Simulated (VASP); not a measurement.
# Li2Pd (P4_2/mnm) in VASP: notebook

Li2Pd is run at these levels: PBEsol; tasks: single point.

Everything below comes from runs of VASP 6.6.1. Logs are shortened: lines on timing, memory, paths and dates and some standing lists are left out, and cuts for length are marked.

## (1) The cell of the first run

The structure is tetragonal, space group P4_2/mnm (No. 136). Conventional cell: a = 6.421 Å, b = 6.421 Å, c = 2.717 Å, α = 90.00°, β = 90.00°, γ = 90.00°. Pd (site symmetry mmm) has 6 Li at 2.40 to 2.53 Å and 2 Pd at 2.72 Å within 3.2 Å. Within 3.2 Å of Li (site symmetry m2m) lie 3 Pd at 2.40 to 2.53 Å and 2 Li at 2.72 Å.

## (2) Single point, PBEsol

Input file INCAR:

```
PREC     = Accurate       # precision mode
ENCUT    = 520            # plane-wave cutoff, eV
EDIFF    = 1E-6           # SCF threshold, eV
ISMEAR   = -1             # smearing method
SIGMA    = 0.1            # smearing width, eV
LREAL    = F              # projectors in reciprocal space
LASPH    = T              # aspherical terms in the spheres
NELM     = 80             # most SCF steps
ALGO     = Normal         # electronic algorithm
ISIF     = 2              # what is computed and relaxed
LWAVE    = F              # write WAVECAR
LCHARG   = T              # write CHGCAR
GGA      = PS             # functional
LELF     = T              # ELF
LVHAR    = T            
NBANDS   = 25             # bands
```

Input file KPOINTS:

```
regular mesh
0
Gamma
  3 3 8
```

Input file POSCAR:

```
Li2Pd
1.0
    6.4213211375      0.0000000000      0.0000000000
    0.0000000000      6.4213211375      0.0000000000
    0.0000000000      0.0000000000      2.7172045442
Pd Li
2 4
Direct
    0.0000000000      0.0000000000      0.0000000000
    0.5000000000      0.5000000000      0.5000000000
    0.2645553186      0.2645553186      0.0000000000
    0.2354446814      0.7645553186      0.5000000000
    0.7354446814      0.7354446814      0.0000000000
    0.7645553186      0.2354446814      0.5000000000
```

Potentials or basis: VASP PAW PBE potentials, release 64 (Pd, Li_sv).

Run with:

```sh
$ cat potpaw_PBE.64/Pd/POTCAR potpaw_PBE.64/Li_sv/POTCAR > POTCAR
$ mpirun -np 1 vasp_std > vasp.out
```

OUTCAR:

```text
PREC = Accurate
   ENCUT = 520
   EDIFF = 1E-6
   ISMEAR = -1
   LREAL = F
   LASPH = T
   NELM = 80
   ISIF = 2
   GGA = PS

 ion  position               nearest neighbor table
   1  0.000  0.000  0.000-   3 2.40   5 2.40   4 2.53   6 2.53   4 2.53   6 2.53
   2  0.500  0.500  0.500-   4 2.40   6 2.40   5 2.53   3 2.53   3 2.53   5 2.53
   3  0.265  0.265  0.000-   1 2.40   2 2.53   2 2.53
   4  0.235  0.765  0.500-   2 2.40   1 2.53   1 2.53
   5  0.735  0.735  0.000-   1 2.40   2 2.53   2 2.53
   6  0.765  0.235  0.500-   2 2.40   1 2.53   1 2.53

  LATTYP: Found a simple tetragonal cell.
 ALAT       =     6.4213211375
 C/A-ratio  =     0.4231535047

  Lattice vectors:

 A1 = (   6.4213211375,   0.0000000000,   0.0000000000)
 A2 = (   0.0000000000,   6.4213211375,   0.0000000000)
 A3 = (   0.0000000000,   0.0000000000,   2.7172045442)

Analysis of symmetry for initial positions (statically):
=====================================================================
 Subroutine PRICEL returns:
 Original cell was already a primitive cell.

 Routine SETGRP: Setting up the symmetry group for a
 simple tetragonal supercell.

 Subroutine GETGRP returns: Found 16 space group operations
 (whereof  8 operations were pure point group operations)
 out of a pool of 16 trial point group operations.

The static configuration has the point symmetry D_2h.
 The point group associated with its full space group is D_4h.

Analysis of symmetry for dynamics (positions and initial velocities):
=====================================================================
 Subroutine PRICEL returns:
 Original cell was already a primitive cell.

 Routine SETGRP: Setting up the symmetry group for a
 simple tetragonal supercell.

 Subroutine GETGRP returns: Found 16 space group operations
 (whereof  8 operations were pure point group operations)
 out of a pool of 16 trial point group operations.

The dynamic configuration has the point symmetry D_2h.
 The point group associated with its full space group is D_4h.

 Subroutine INISYM returns: Found 16 space group operations
 (whereof  8 operations are pure point group operations),
 and found     1 'primitive' translations

----------------------------------------------------------------------------------------
[... 90 lines left out ...]
   NELM   =     80;   NELMIN=  2; NELMDL= -5     # of ELM steps
   EDIFF  = 0.1E-05   stopping-criterion for ELM
   LREAL  =      F    real-space projection
   EDIFFG = 0.1E-04   stopping-criterion for IOM
   NSW    =      0    number of steps for IOM
   IBRION =     -1    ionic relax: 0-MD 1-quasi-New 2-CG
   NFREE  =      0    steps in history (QN), initial steepest desc. (CG)
   ISIF   =      2    stress and relaxation
   ISYM   =      2    0-nonsym 1-usesym 2-fastsym
   POTIM  = 0.5000    time-step for ionic-motion
   TEBEG  =    0.0;   TEEND  =   0.0 temperature during run
   PSTRESS=    0.0 pullay stress
   NELECT =      32.0000    total number of electrons
   NUPDOWN=      -1.0000    fix difference up-down
   EMIN   =  10.00;   EMAX   =-10.00  energy-range for DOS
   EFERMI =   0.00;   METHOD = LEGACY
   ISMEAR =    -1;   SIGMA  =   0.10  broadening in eV -4-tet -1-fermi 0-gaus
   EFERMI_NEDOS =   21; number of points for ismear=-14 and -15
   IALGO  =     38    algorithm
   IMIX   =      4    mixing-type and parameters
     AMIX     =   0.40;   BMIX     =  1.00
     AMIX_MAG =   1.60;   BMIX_MAG =  1.00
  volume/ion in A,a.u.               =      18.67       126.01
  Fermi-wavevector in a.u.,A,eV,Ry     =   1.078122  2.037355 15.814683  1.162346
  Thomas-Fermi vector in A             =   2.214052
   LORBIT       =      0    0 simple, 1 ext, 2 COOP (PROOUT), +10 PAW based schemes
   GGA     = PS    functional components
   LHFCALC =     F    Hartree Fock is set to
   AEXX    =    0.0000 exact exchange contribution
   IVDW    =     0    specifies the selected vdW correction
   LEPSILON=     F    determine dielectric tensor
   LRPA    =     F    only Hartree local field effects (RPA)
 non-spin polarized calculation
  energy-cutoff  :      520.00
  volume of cell :      112.04
 maximum number of plane-waves:      3042
 NGX is ok and might be reduce to    48
   NGX = 23   NGY = 23   NGZ = 11

 number of electron      32.0000030 magnetization

 Free energy of the ion-electron system (eV)
  ---------------------------------------------------
  ext. energy  EPLUGINS =         0.00000000
  ---------------------------------------------------
  free energy    TOTEN  =       -20.43514032 eV

  energy without entropy =      -20.37531997  energy(sigma->0) =      -20.40523014

 E-fermi :   2.4888     XC(G=0):  -8.5210

 val. band max:        2.4621969177   @ k =   0.3333   0.3333   0.3750
 cond. band min:       2.6571715961   @ k =   0.0000   0.0000   0.0000
 fundamental gap:      0.1949746784
 Fermi energy:         2.4887940681

 k-point     1 :       0.0000    0.0000    0.0000
  band No.  band energies     occupation
      1     -42.8204      2.00000
      2     -42.8165      2.00000
      3     -42.8165      2.00000
      4     -42.8150      2.00000
      5      -1.9408      2.00000
      6      -1.5222      2.00000
[... 409 lines left out ...]
     24       9.5909      0.00000
     25       9.9937      0.00000

------------------------ aborting loop because EDIFF is reached ----------------------------------------

  FORCE on cell =-STRESS in cart. coord.  units (eV):
  Direction    XX          YY          ZZ          XY          YZ          ZX
  --------------------------------------------------------------------------------------
  -------------------------------------------------------------------------------------
  Total       -0.0086944     -0.0086944     -0.0650908     -0.0000000      0.0000000      0.0000000
  in kB       -0.1243308     -0.1243308     -0.9308058     -0.0000000      0.0000000      0.0000000
  external PRESSURE =      -0.3931558 kB  Pullay stress =       0.0000000 kB

 VOLUME and BASIS-vectors are now :
 -----------------------------------------------------------------------------
  energy-cutoff  :      520.00
  volume of cell :      112.04
      direct lattice vectors                 reciprocal lattice vectors
     6.421321137  0.000000000  0.000000000     0.155731193  0.000000000  0.000000000
     0.000000000  6.421321137  0.000000000     0.000000000  0.155731193  0.000000000
     0.000000000  0.000000000  2.717204544     0.000000000  0.000000000  0.368025294

 POSITION                                       TOTAL-FORCE (eV/Angst)
 -----------------------------------------------------------------------------------
      0.00000      0.00000      0.00000         0.000000      0.000000      0.000000
      3.21066      3.21066      1.35860         0.000000      0.000000      0.000000
      1.69879      1.69879      0.00000        -0.003748     -0.003748      0.000000
      1.51187      4.90946      1.35860         0.003748     -0.003748      0.000000
      4.72253      4.72253      0.00000         0.003748      0.003748      0.000000
      4.90946      1.51187      1.35860        -0.003748      0.003748      0.000000
 -----------------------------------------------------------------------------------
    total drift:                                0.000000     -0.000000     -0.000000

  FREE ENERGIE OF THE ION-ELECTRON SYSTEM (eV)
  ---------------------------------------------------
  free  energy   TOTEN  =       -20.4351403221 eV

  energy  without entropy=      -20.3753199660  energy(sigma->0) =      -20.40523014
```

It took 28 s on 1 thread of Intel Xeon Platinum 8488C (Sapphire Rapids), shared host; peak memory 0.21 GiB.

What came out:

- Free energy: -20.4351 eV
- Largest force: 0.005 eV/Å
- Band gap on the k mesh: zero (bands 16 and 17 overlap by 2.31 eV)

Forces on the atoms (eV/Å):
```
Pd   0.000  0.000  0.000
Pd   0.000  0.000  0.000
Li  -0.004 -0.004  0.000
Li   0.004 -0.004  0.000
Li   0.004  0.004  0.000
Li  -0.004  0.004  0.000
```

Caveat: the cutoff is under 1.25 times the usual one of these potentials, so pressure, stress and relaxed cells hold a basis-set (Pulay) error; the PAW data sets were made with another functional, which shifts forces and pressure a little.

## (3) Single point, PBEsol

Input file INCAR:

```
SYSTEM = Li2Pd
PREC     = Accurate       ! precision mode
ENCUT    = 520            ! plane-wave cutoff, eV
EDIFF    = 1E-7           ! SCF threshold, eV
ISMEAR   = -1             ! smearing method
SIGMA    = 0.1            ! smearing width, eV
LREAL    = .False.        ! projectors in reciprocal space
LASPH    = .True.         ! aspherical terms in the spheres
NELM     = 100            ! most SCF steps
ALGO     = Normal         ! electronic algorithm
ISIF     = 2              ! what is computed and relaxed
LWAVE    = .False.        ! write WAVECAR
LCHARG   = .False.        ! write CHGCAR
GGA      = PS             ! functional
NBANDS   = 25             ! bands
```

Input file KPOINTS:

```
regular mesh
0
Gamma
  3 3 8
  0 0 0
```

POSCAR is that of step 2.

Potentials or basis: VASP PAW PBE potentials, release 64 (Pd, Li_sv).

Run with:

```sh
$ cat potpaw_PBE.64/Pd/POTCAR potpaw_PBE.64/Li_sv/POTCAR > POTCAR
$ mpirun -np 1 vasp_std > vasp.out
```

Wall time 27 s (1 thread of Intel Xeon Platinum 8488C (Sapphire Rapids), shared host); peak memory 0.21 GiB.

Results (log left out):

* Free energy: -20.4351 eV
* Largest force: 0.005 eV/Å
* Band gap on the k mesh: zero (bands 16 and 17 overlap by 2.31 eV)

Forces on the atoms (eV/Å):
```
Pd   0.000  0.000  0.000
Pd   0.000  0.000  0.000
Li  -0.004 -0.004  0.000
Li   0.004 -0.004  0.000
Li   0.004  0.004  0.000
Li  -0.004  0.004  0.000
```

Levels at points of the mesh, in eV from the Fermi level:
```tsv
k point	band 13	band 14	band 15	band 16	band 17	band 18	band 19	band 20
(0.00, 0.00, 0.00)	-1.02	-1.02	-0.90	-0.90	0.17	0.17	1.32	1.32
(0.00, 0.00, 0.50)	-1.66	-1.66	1.24	1.24	2.82	2.82	3.77	3.77
```

Caveat: the cutoff is under 1.25 times the usual one of these potentials, so pressure, stress and relaxed cells hold a basis-set (Pulay) error; the PAW data sets were made with another functional, which shifts forces and pressure a little.

The gap in the log of VASP goes by the Fermi energy; the results here count the filled bands.